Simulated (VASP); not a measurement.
Method: PBE GGA, VASP's PBE PAW potentials (set 64) (plane waves; VASP).

A VASP calculation is set up with these files.

File KPOINTS:
```
Automatic mesh
0
G
  12 12 10
0 0 0
```

File POSCAR:
```
TiB2
1.0
  1.4841752320  -2.5706669379   0.0000000000
  1.4841752320   2.5706669379   0.0000000000
  0.0000000000   0.0000000000   3.1416161163
Ti B
1 2
Cart
  0.0000000000   0.0000000000   0.0000000000
  1.4841752320   0.8568906931   1.5708080581
  1.4841752320  -0.8568906931   1.5708080581
```

### INCAR
```
SYSTEM = TiB2
PREC = Accurate
ENCUT = 620
EDIFF = 1E-6
NELM = 100
ALGO = Normal
LREAL = .FALSE.
LASPH = .TRUE.
ISMEAR = 1
SIGMA = 0.1
GGA = PE
LMAXMIX = 4
LWAVE = .FALSE.
LCHARG = .FALSE.
IBRION = 2
ISIF = 3
NSW = 40
EDIFFG = -0.02
PSTRESS = 200
```

POTCAR, in this order: Ti_sv B (PBE.64 set). Program: vasp_std.

Task: Predict the energy per atom (σ→0), band gap (on the k-mesh).

Result: 
```yaml
energy per atom (σ→0): -8.110 eV/atom
band gap (on the k-mesh): none (metal, semimetal or under 0.01 eV)
```

### OSZICAR
```
...
   1 F= -.21337759E+02 E0= -.21337511E+02  d E =-.213378E+02
       N       E                     dE             d eps       ncg     rms          rms(c)
DAV:   1    -0.243297640239E+02    0.49089E-03   -0.57389E-02  3229   0.390E+00    0.245E-01
DAV:   2    -0.243291785416E+02    0.58548E-03   -0.27045E-03  2994   0.538E-01    0.137E-01
DAV:   3    -0.243288598053E+02    0.31874E-03   -0.56345E-04  3785   0.296E-01    0.179E-02
DAV:   4    -0.243288610761E+02   -0.12708E-05   -0.33948E-05  3037   0.683E-02    0.116E-02
DAV:   5    -0.243288607840E+02    0.29202E-06   -0.19839E-06  2789   0.182E-02
   2 F= -.21338212E+02 E0= -.21337987E+02  d E =-.453802E-03
```

The compound is TiB2 in the AlB2 type structure. This run relaxes it under an external pressure of 20 GPa. F and E0 in OSZICAR include the pressure–volume term, which the energy per atom leaves out. Symmetry was kept, so distortions that lower it aren't found.
